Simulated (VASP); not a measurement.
Computed with PBE GGA with spin-orbit coupling, VASP's PBE PAW potentials (set 64) (plane waves; VASP 6.6.1).

The input files of a VASP run:

INCAR:
```
ALGO = Normal
EDIFF = 1E-6
ENCUT = 300
GGA = PE
GGA_COMPAT = .FALSE.
ISIF = 2
ISMEAR = 0
LASPH = .TRUE.
LCHARG = .FALSE.
LMAXMIX = 4
LNONCOLLINEAR = .TRUE.
LORBIT = 11
LREAL = .FALSE.
LSORBIT = .TRUE.
LWAVE = .FALSE.
MAGMOM = 0.0 0.0 0.0 0.0 0.0 0.0 0.0 0.0 0.0 0.0 0.0 0.0 0.0 0.0 0.0 0.0 0.0 0.0
NELM = 100
PREC = Accurate
SIGMA = 0.01
SYSTEM = Te2Mo
```

### KPOINTS
```
Automatic mesh
0
Gamma
6 6 2
0 0 0
```

### POSCAR
```
Te2Mo
1
    3.5011120000     0.0000000000     0.0000000000
   -1.7505560000     3.0320510000     0.0000000000
    0.0000000000     0.0000000000    14.3826550000
Te Mo
4 2
Direct
  0.3333330000   0.6666670000   0.6278200000
  0.6666670000   0.3333330000   0.3721800000
  0.6666670000   0.3333330000   0.1278200000
  0.3333330000   0.6666670000   0.8721800000
  0.3333330000   0.6666670000   0.2500000000
  0.6666670000   0.3333330000   0.7500000000
```

POTCAR, in this order: Te Mo_sv (PBE.64 set). Program: vasp_ncl.

At this cut-off the stress carries a Pulay error, which pulls relaxed volumes low.

What does the run give for the energy per atom (σ→0), pressure, largest force, band gap (on the k-mesh)?

- energy per atom (σ→0) = -6.077 eV/atom
- band gap (on the k-mesh) = 0.93 eV
- pressure = 64.3 kbar
- largest force = 1.066 eV/Å

File OSZICAR:
```
...
DAV:  10    -0.364641634323E+02    0.15283E-04   -0.38817E-03  2262   0.294E-01    0.750E-01
DAV:  11    -0.364638475788E+02    0.31585E-03   -0.32865E-03  2200   0.334E-01    0.228E-01
DAV:  12    -0.364638888641E+02   -0.41285E-04   -0.37786E-04  2286   0.923E-02    0.125E-01
DAV:  13    -0.364638657067E+02    0.23157E-04   -0.52487E-05  2248   0.399E-02    0.110E-01
DAV:  14    -0.364638639094E+02    0.17973E-05   -0.61978E-05  1996   0.328E-02    0.204E-02
DAV:  15    -0.364638625329E+02    0.13764E-05   -0.13762E-05  2210   0.188E-02    0.109E-02
DAV:  16    -0.364638631215E+02   -0.58857E-06   -0.47790E-07  1268   0.337E-03
   1 F= -.36463863E+02 E0= -.36463863E+02  d E =-.443734E-61  mag=     0.0000    -0.0000    -0.0000
```

The structure is 2H-MoTe2 from a computed database's entry, with its cell scaled; how it stands against other phases isn't given here. Neither cell nor atoms were relaxed after the scaling, so the pressure and forces are those of a compressed crystal, not of MoTe2 at rest. The run is one of a series of settings (GGA_COMPAT = .FALSE., LNONCOLLINEAR = .TRUE., LSORBIT = .TRUE., MAGMOM = 0.0 0.0 0.0 0.0 0.0 0.0 0.0 0.0 0.0 0.0 0.0 0.0 0.0 0.0 0.0 0.0 0.0 0.0, program vasp_ncl against the base run), some of them coarse on purpose.
